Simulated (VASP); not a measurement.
These are PBEsol GGA, VASP's PBE PAW potentials (set 64) (plane waves; VASP) values and carry that method's errors.

A VASP calculation is set up with these files.

POSCAR:
```
CaB6
1
    4.1264102205     0.0000000000     0.0000000000
    0.0000000000     4.1264102205     0.0000000000
    0.0000000000     0.0000000000     4.1264102205
Ca B
1 6
Direct
  0.0000000000   0.0000000000   0.0000000000
  0.7990154121   0.5000000000   0.5000000000
  0.5000000000   0.2009845879   0.5000000000
  0.5000000000   0.7990154121   0.5000000000
  0.2009845879   0.5000000000   0.5000000000
  0.5000000000   0.5000000000   0.7990154121
  0.5000000000   0.5000000000   0.2009845879
```

File KPOINTS:
```
K-points
0
gamma
7 7 7
0 0 0
```

### INCAR
```
# general
SYSTEM   = CaB6
PREC     = Accurate
ENCUT    = 520   # plane-wave cut-off (eV)
LREAL    = .FALSE.   # projection in real space or not
LASPH    = .TRUE.   # aspherical one-centre terms

# electronic loop
EDIFF    = 1E-8   # SCF stop (eV)
NELM     = 100   # most electronic steps
ALGO     = Normal   # blocked Davidson

# smearing
ISMEAR   = 0   # Gaussian
SIGMA    = 0.01   # width (eV)

# functional
GGA      = PS   # PBEsol

# ions
IBRION   = 8   # DFPT with symmetry
NSW      = 1   # most ionic steps

# output
LWAVE    = .FALSE.
LCHARG   = .FALSE.

# other
LEPSILON = .TRUE.
```

POTCAR, in this order: Ca_sv B (PBE.64 set). Program: vasp_std.

Output of the run:

File OUTCAR:
```
 ion  position               nearest neighbor table
   1  0.000  0.000  0.000-
   2  0.799  0.500  0.500-   5 1.66   4 1.74   3 1.74   6 1.74   7 1.74
   3  0.500  0.201  0.500-   4 1.66   2 1.74   5 1.74   6 1.74   7 1.74
   4  0.500  0.799  0.500-   3 1.66   2 1.74   5 1.74   6 1.74   7 1.74
   5  0.201  0.500  0.500-   2 1.66   3 1.74   4 1.74   6 1.74   7 1.74
   6  0.500  0.500  0.799-   7 1.66   3 1.74   4 1.74   5 1.74   2 1.74
   7  0.500  0.500  0.201-   6 1.66   3 1.74   4 1.74   5 1.74   2 1.74
  LATTYP: Found a simple cubic cell.
 ALAT       =     4.1264102205
 Subroutine PRICEL returns:
 Original cell was already a primitive cell.
 Subroutine GETGRP returns: Found 48 space group operations
The static configuration has the point symmetry O_h .
The dynamic configuration has the point symmetry O_h .
 Subroutine INISYM returns: Found 48 space group operations
 Subroutine IBZKPT returns following result:
 Found     20 irreducible k-points:

 Following reciprocal coordinates:
            Coordinates               Weight
  0.000000  0.000000  0.000000      1.000000
  0.142857  0.000000  0.000000      6.000000
  0.285714  0.000000  0.000000      6.000000
  0.428571  0.000000  0.000000      6.000000
  0.142857  0.142857  0.000000     12.000000
  0.285714  0.142857  0.000000     24.000000
  0.428571  0.142857  0.000000     24.000000
  0.285714  0.285714  0.000000     12.000000
  0.428571  0.285714  0.000000     24.000000
  0.428571  0.428571  0.000000     12.000000
  0.142857  0.142857  0.142857      8.000000
  0.285714  0.142857  0.142857     24.000000
  0.428571  0.142857  0.142857     24.000000
  0.285714  0.285714  0.142857     24.000000
  0.428571  0.285714  0.142857     48.000000
  0.428571  0.428571  0.142857     24.000000
  0.285714  0.285714  0.285714      8.000000
  0.428571  0.285714  0.285714     24.000000
  0.428571  0.428571  0.285714     24.000000
  0.428571  0.428571  0.428571      8.000000
 Subroutine IBZKPT_HF returns following result:
   k-points           NKPTS =     20   k-points in BZ     NKDIM =     20   number of bands    NBANDS=     18
   number of dos      NEDOS =    301   number of ions     NIONS =      7
   total plane-waves  NPLWV =  32768
   dimension x,y,z NGX =    32 NGY =   32 NGZ =   32
   dimension x,y,z NGXF=    64 NGYF=   64 NGZF=   64
   ions per type =               1   6
   PREC   = accura    normal or accurate (medium, high low for compatibility)
   ISTART =      0    job   : 0-new  1-cont  2-samecut
   ICHARG =      2    charge: 1-file 2-atom 10-const
   ISPIN  =      1    spin polarized calculation?
   LNONCOLLINEAR =      F non collinear calculations
   LSORBIT =      F    spin-orbit coupling
   INIWAV =      1    electr: 0-lowe 1-rand  2-diag
   ENCUT  =  520.0 eV  38.22 Ry    6.18 a.u.   7.67  7.67  7.67*2*pi/ulx,y,z
   NELM   =    100;   NELMIN=  2; NELMDL= -5     # of ELM steps
   EDIFF  = 0.1E-07   stopping-criterion for ELM
   LREAL  =      F    real-space projection
   NLSPLINE    = F    spline interpolate recip. space projectors
   LMAXMIX     =    2 max onsite mixed and CHGCAR
   VOSKOWN=      0    Vosko Wilk Nusair interpolation
   EDIFFG = 0.1E-06   stopping-criterion for IOM
   NSW    =      1    number of steps for IOM
   NBLOCK =      1;   KBLOCK =      1    inner block; outer block
   IBRION =      8    ionic relax: 0-MD 1-quasi-New 2-CG
   NFREE  =      0    steps in history (QN), initial steepest desc. (CG)
   ISIF   =      2    stress and relaxation
   ISYM   =      2    0-nonsym 1-usesym 2-fastsym
   TEIN   =    0.0    initial temperature
   TEBEG  =    0.0;   TEEND  =   0.0 temperature during run
   SMASS  =  -3.00    Nose mass-parameter (am)
   PSTRESS=    0.0 pullay stress
   NELECT =      28.0000    total number of electrons
   EFERMI =   0.00;   METHOD = LEGACY
...
```

File OSZICAR:
```
...
RMM:  13    -0.147659431621E+01    0.56246E-05    0.22471E-07  3312   0.606E-03    0.611E-05
RMM:  14    -0.147659555337E+01   -0.12372E-05   -0.39978E-08  3407   0.499E-03    0.583E-05
RMM:  15    -0.147659617701E+01   -0.62364E-06    0.22985E-06  3188   0.446E-03    0.584E-05
RMM:  16    -0.147659806013E+01   -0.18831E-05    0.70810E-06  3127   0.424E-03    0.119E-05
RMM:  17    -0.147659735613E+01    0.70399E-06   -0.40067E-07  2935   0.406E-03    0.102E-05
RMM:  18    -0.147659752277E+01   -0.16664E-06    0.64221E-06  2724   0.399E-03    0.987E-06
 Linear response DOF=           3
 Linear response progress:
  Degree of freedom:   1/  3
       N       E                     dE             d eps       ncg     rms          rms(c)
RMM:   1    -0.455158026901E+00   -0.45516E+00    0.65042E-01  1683   0.107E+01
RMM:   2    -0.416683798550E+00    0.38474E-01   -0.95487E-02  2331   0.222E+00    0.228E-01
RMM:   3    -0.417458940070E+00   -0.77514E-03   -0.23163E-02  2774   0.694E-01    0.161E-01
RMM:   4    -0.418046251318E+00   -0.58731E-03   -0.44249E-03  3263   0.279E-01    0.842E-02
RMM:   5    -0.418006927948E+00    0.39323E-04   -0.55232E-04  3131   0.119E-01    0.717E-03
RMM:   6    -0.418073119689E+00   -0.66192E-04   -0.20513E-04  3321   0.491E-02    0.107E-02
RMM:   7    -0.418060037981E+00    0.13082E-04   -0.45000E-05  3289   0.266E-02    0.917E-03
RMM:   8    -0.418062226266E+00   -0.21883E-05   -0.33104E-05  3279   0.181E-02    0.339E-03
RMM:   9    -0.418061469613E+00    0.75665E-06   -0.22209E-05  3450   0.114E-02    0.190E-03
RMM:  10    -0.418060462107E+00    0.10075E-05   -0.15375E-05  3479   0.890E-03    0.448E-04
RMM:  11    -0.418062426223E+00   -0.19641E-05   -0.12575E-05  3395   0.709E-03    0.479E-04
RMM:  12    -0.418063079650E+00   -0.65343E-06   -0.95966E-06  3534   0.593E-03    0.113E-04
RMM:  13    -0.418063956505E+00   -0.87685E-06   -0.76429E-06  3459   0.504E-03    0.440E-05
RMM:  14    -0.418064343762E+00   -0.38726E-06   -0.54851E-06  3651   0.432E-03    0.406E-05
RMM:  15    -0.418065076040E+00   -0.73228E-06   -0.48914E-06  3485   0.379E-03    0.217E-05
RMM:  16    -0.418065262423E+00   -0.18638E-06   -0.25334E-06  3677   0.333E-03    0.377E-05
RMM:  17    -0.418065431668E+00   -0.16925E-06   -0.40915E-06  3530   0.296E-03    0.758E-05
RMM:  18    -0.418065563309E+00   -0.13164E-06   -0.97171E-07  3408   0.267E-03    0.761E-05
RMM:  19    -0.418067092984E+00   -0.15297E-05   -0.29547E-06  3388   0.250E-03    0.175E-05
RMM:  20    -0.418067345938E+00   -0.25295E-06   -0.58150E-07  3584   0.221E-03    0.340E-05
RMM:  21    -0.418067593902E+00   -0.24796E-06   -0.19938E-06  3757   0.201E-03    0.303E-05
RMM:  22    -0.418067861413E+00   -0.26751E-06   -0.23754E-07  3483   0.188E-03    0.496E-05
RMM:  23    -0.418067524407E+00    0.33701E-06   -0.14851E-06  3407   0.176E-03    0.868E-06
RMM:  24    -0.418067417215E+00    0.10719E-06   -0.20066E-07  3684   0.162E-03    0.120E-05
RMM:  25    -0.418067564584E+00   -0.14737E-06   -0.10801E-06  3675   0.152E-03    0.148E-05
RMM:  26    -0.418067485230E+00    0.79354E-07   -0.11006E-07  3753   0.144E-03    0.222E-05
RMM:  27    -0.418067634049E+00   -0.14882E-06   -0.82759E-07  3673   0.137E-03    0.213E-05
RMM:  28    -0.418067614186E+00    0.19863E-07   -0.68071E-08  3849   0.131E-03    0.237E-05
RMM:  29    -0.418067579721E+00    0.34465E-07   -0.61776E-07  3689   0.126E-03    0.355E-05
RMM:  30    -0.418067539132E+00    0.40589E-07   -0.62164E-08  3799   0.121E-03    0.397E-05
RMM:  31    -0.418067568097E+00   -0.28965E-07   -0.48477E-07  3792   0.116E-03    0.440E-05
RMM:  32    -0.418067540928E+00    0.27169E-07   -0.73147E-08  3708   0.113E-03    0.471E-05
RMM:  33    -0.418067561201E+00   -0.20273E-07   -0.41180E-07  3739   0.109E-03    0.505E-05
RMM:  34    -0.418067572793E+00   -0.11592E-07   -0.80622E-08  3793   0.107E-03    0.503E-05
 Linear response progress:
  Degree of freedom:   2/  3
       N       E                     dE             d eps       ncg     rms          rms(c)
RMM:   1    -0.566674498588E-01   -0.56667E-01    0.40010E-02  3361   0.132E+00
RMM:   2    -0.516995617868E-01    0.49679E-02   -0.49793E-03  2646   0.368E-01    0.199E-01
RMM:   3    -0.511113250782E-01    0.58824E-03   -0.31559E-03  2516   0.249E-01    0.945E-02
RMM:   4    -0.514631695882E-01   -0.35184E-03   -0.10076E-03  2690   0.142E-01    0.310E-02
RMM:   5    -0.515616137612E-01   -0.98444E-04   -0.12996E-04  2682   0.639E-02    0.933E-03
RMM:   6    -0.516182277289E-01   -0.56614E-04   -0.66247E-05  3089   0.291E-02    0.228E-03
RMM:   7    -0.516231425462E-01   -0.49148E-05   -0.29536E-05  3433   0.125E-02    0.918E-04
RMM:   8    -0.516223799806E-01    0.76257E-06   -0.16019E-05  3335   0.552E-03    0.387E-04
RMM:   9    -0.516203546441E-01    0.20253E-05   -0.73470E-06  3587   0.274E-03    0.172E-04
RMM:  10    -0.516211387038E-01   -0.78406E-06   -0.49973E-06  3612   0.153E-03    0.805E-05
RMM:  11    -0.516210476101E-01    0.91094E-07   -0.15514E-06  3710   0.969E-04    0.153E-05
RMM:  12    -0.516210647371E-01   -0.17127E-07   -0.51130E-07  3766   0.700E-04    0.110E-05
RMM:  13    -0.516210607682E-01    0.39689E-08   -0.26962E-07  3712   0.582E-04    0.477E-06
RMM:  14    -0.516210513962E-01    0.93719E-08    0.13724E-06  3760   0.528E-04    0.206E-06
RMM:  15    -0.516210386160E-01    0.12780E-07    0.15223E-07  3752   0.503E-04    0.188E-06
RMM:  16    -0.516210583756E-01   -0.19760E-07   -0.15387E-06  3726   0.492E-04    0.119E-06
RMM:  17    -0.516210426186E-01    0.15757E-07    0.74366E-07  3637   0.487E-04    0.581E-07
RMM:  18    -0.516210542953E-01   -0.11677E-07   -0.19094E-07  3432   0.484E-04    0.178E-07
RMM:  19    -0.516210434803E-01    0.10815E-07   -0.22181E-06  3257   0.483E-04    0.221E-07
RMM:  20    -0.516210530542E-01   -0.95739E-08    0.27718E-07  3166   0.483E-04    0.215E-07
RMM:  21    -0.516210404358E-01    0.12618E-07   -0.92646E-09  3131   0.482E-04    0.228E-07
RMM:  22    -0.516210543168E-01   -0.13881E-07   -0.92494E-07  3097   0.482E-04    0.265E-07
RMM:  23    -0.516210415217E-01    0.12795E-07    0.70963E-07  3080   0.482E-04    0.278E-07
RMM:  24    -0.516210511795E-01   -0.96578E-08    0.87340E-08  3086   0.481E-04    0.287E-07
 Linear response progress:
  Degree of freedom:   3/  3
       N       E                     dE             d eps       ncg     rms          rms(c)
RMM:   1    -0.495898775571E-01   -0.49590E-01    0.13346E-02  8680   0.118E+00
RMM:   2    -0.454330860570E-01    0.41568E-02   -0.50713E-03  6690   0.334E-01    0.146E-01
RMM:   3    -0.451214097323E-01    0.31168E-03   -0.15625E-03  6435   0.177E-01    0.720E-02
RMM:   4    -0.454206532300E-01   -0.29924E-03   -0.71201E-04  6751   0.113E-01    0.184E-02
RMM:   5    -0.454416306153E-01   -0.20977E-04   -0.89238E-05  7042   0.440E-02    0.598E-03
RMM:   6    -0.454884130678E-01   -0.46782E-04   -0.33396E-05  7366   0.224E-02    0.361E-03
RMM:   7    -0.454554531386E-01    0.32960E-04   -0.98116E-06  7696   0.116E-02    0.370E-04
RMM:   8    -0.454581670030E-01   -0.27139E-05   -0.28761E-06  8622   0.475E-03    0.148E-04
RMM:   9    -0.454583802889E-01   -0.21329E-06   -0.11733E-06  9077   0.221E-03    0.804E-05
RMM:  10    -0.454589018210E-01   -0.52153E-06   -0.96521E-07  8905   0.129E-03    0.717E-05
RMM:  11    -0.454585693841E-01    0.33244E-06   -0.23073E-07  8983   0.882E-04    0.244E-05
RMM:  12    -0.454586046451E-01   -0.35261E-07   -0.58373E-07  9047   0.674E-04    0.132E-05
RMM:  13    -0.454586648286E-01   -0.60183E-07   -0.14968E-07  9175   0.567E-04    0.335E-06
RMM:  14    -0.454586350521E-01    0.29777E-07   -0.15456E-07  9377   0.516E-04    0.362E-06
RMM:  15    -0.454586345502E-01    0.50192E-09   -0.37592E-08  8946   0.493E-04    0.209E-06
 Linear response finished
```

File OUTCAR:
```
------------------------ aborting loop because EDIFF is reached ----------------------------------------

 HEAD OF MICROSCOPIC STATIC DIELECTRIC TENSOR (INDEPENDENT PARTICLE, excluding Hartree and local field effects)
 ------------------------------------------------------
           9.073425    -0.000000     0.000000
           0.000000     9.073425     0.000000
          -0.000000     0.000000     9.073425
 ------------------------------------------------------

 MACROSCOPIC STATIC DIELECTRIC TENSOR (including local field effects in DFT)
 ------------------------------------------------------
           8.227350    -0.000000     0.000000
          -0.000000     8.227350     0.000000
          -0.000000    -0.000000     8.227350
 ------------------------------------------------------

 PIEZOELECTRIC TENSOR (including local field effects)  for field in x, y, z        (e  Angst)
          XX          YY          ZZ          XY          YZ          ZX
  --------------------------------------------------------------------------------
  x     0.00000     0.00000     0.00000     0.00000     0.00000     0.00000
  y     0.00000     0.00000     0.00000     0.00000     0.00000     0.00000
  z     0.00000     0.00000     0.00000     0.00000     0.00000     0.00000

 PIEZOELECTRIC TENSOR (including local field effects)  for field in x, y, z        (C/m^2)
          XX          YY          ZZ          XY          YZ          ZX
  --------------------------------------------------------------------------------
  x     0.00000     0.00000     0.00000     0.00000     0.00000     0.00000
  y     0.00000     0.00000     0.00000     0.00000     0.00000     0.00000
  z     0.00000     0.00000     0.00000     0.00000     0.00000     0.00000

 BORN EFFECTIVE CHARGES (including local field effects) (in |e|, cummulative output)
 ---------------------------------------------------------------------------------
 ion    1
    1     2.85907    -0.00000     0.00000
    2     0.00000     2.85907     0.00000
    3    -0.00000    -0.00000     2.85907
 ion    2
    1    -0.10171    -0.00000     0.00000
    2    -0.00000    -0.66391    -0.00000
    3     0.00000     0.00000    -0.66391
 ion    3
    1    -0.66391     0.00000     0.00000
    2    -0.00000    -0.10171    -0.00000
    3     0.00000     0.00000    -0.66391
 ion    4
    1    -0.66391     0.00000     0.00000
    2    -0.00000    -0.10171    -0.00000
    3     0.00000     0.00000    -0.66391
 ion    5
    1    -0.10171    -0.00000     0.00000
    2    -0.00000    -0.66391    -0.00000
    3     0.00000     0.00000    -0.66391
 ion    6
    1    -0.66391    -0.00000     0.00000
    2    -0.00000    -0.66391    -0.00000
    3     0.00000     0.00000    -0.10171
 ion    7
    1    -0.66391     0.00000     0.00000
    2    -0.00000    -0.66391    -0.00000
    3     0.00000    -0.00000    -0.10171

   1 f  =   39.371112 THz   247.375992 2PiTHz 1313.278934 cm-1   162.825763 meV
             X         Y         Z           dx          dy          dz
      0.000000  0.000000  0.000000     0.000000    0.000000   -0.000000
      3.297065  2.063205  2.063205    -0.408248   -0.000000   -0.000000
      2.063205  0.829345  2.063205     0.000000    0.408248    0.000000
      2.063205  3.297065  2.063205     0.000000   -0.408248    0.000000
      0.829345  2.063205  2.063205     0.408248    0.000000   -0.000000
      2.063205  2.063205  3.297065     0.000000   -0.000000   -0.408248
      2.063205  2.063205  0.829345    -0.000000    0.000000    0.408248

   2 f  =   35.076435 THz   220.391741 2PiTHz 1170.023932 cm-1   145.064414 meV
             X         Y         Z           dx          dy          dz
      0.000000  0.000000  0.000000     0.000000   -0.000000   -0.000000
      3.297065  2.063205  2.063205    -0.500000    0.000000   -0.000000
      2.063205  0.829345  2.063205    -0.000000   -0.500000   -0.000000
      2.063205  3.297065  2.063205     0.000000    0.500000    0.000000
      0.829345  2.063205  2.063205     0.500000   -0.000000    0.000000
      2.063205  2.063205  3.297065    -0.000000    0.000000   -0.000000
      2.063205  2.063205  0.829345     0.000000   -0.000000    0.000000

   3 f  =   35.076435 THz   220.391741 2PiTHz 1170.023932 cm-1   145.064414 meV
             X         Y         Z           dx          dy          dz
      0.000000  0.000000  0.000000     0.000000    0.000000    0.000000
      3.297065  2.063205  2.063205    -0.288675   -0.000000   -0.000000
      2.063205  0.829345  2.063205     0.000000    0.288675   -0.000000
      2.063205  3.297065  2.063205     0.000000   -0.288675   -0.000000
      0.829345  2.063205  2.063205     0.288675   -0.000000   -0.000000
      2.063205  2.063205  3.297065     0.000000   -0.000000    0.577350
      2.063205  2.063205  0.829345    -0.000000   -0.000000   -0.577350

   4 f  =   26.455633 THz   166.225646 2PiTHz  882.464934 cm-1   109.411658 meV
             X         Y         Z           dx          dy          dz
      0.000000  0.000000  0.000000     0.004371   -0.009171   -0.001866
      3.297065  2.063205  2.063205     0.242892    0.259260    0.052751
      2.063205  0.829345  2.063205    -0.123579   -0.509569    0.052751
      2.063205  3.297065  2.063205    -0.123579   -0.509569    0.052751
      0.829345  2.063205  2.063205     0.242892    0.259260    0.052751
      2.063205  2.063205  3.297065    -0.123579    0.259260   -0.103680
      2.063205  2.063205  0.829345    -0.123579    0.259260   -0.103680

   5 f  =   26.455633 THz   166.225646 2PiTHz  882.464934 cm-1   109.411658 meV
             X         Y         Z           dx          dy          dz
      0.000000  0.000000  0.000000     0.009324    0.004444   -0.000000
      3.297065  2.063205  2.063205     0.518092   -0.125646    0.000000
      2.063205  0.829345  2.063205    -0.263597    0.246955    0.000000
      2.063205  3.297065  2.063205    -0.263597    0.246955    0.000000
      0.829345  2.063205  2.063205     0.518092   -0.125646   -0.000000
      2.063205  2.063205  3.297065    -0.263597   -0.125646   -0.000000
      2.063205  2.063205  0.829345    -0.263597   -0.125646    0.000000
...
```
(Selected blocks of OUTCAR.)

The dielectric response is not converged in the k-mesh. The 7×7×7 mesh misses the X point, near which semilocal functionals such as PBEsol let the valence and conduction bands of CaB6 overlap. The small gap on the mesh comes from this coarse sampling, so the electronic dielectric constant and the Born charges printed here depend on the mesh and should not be taken as properties of CaB6.

The compound is CaB6 in the cab6 structure. It was relaxed first, but forces of 0.09 eV/Å remain on the boron atoms in this run.
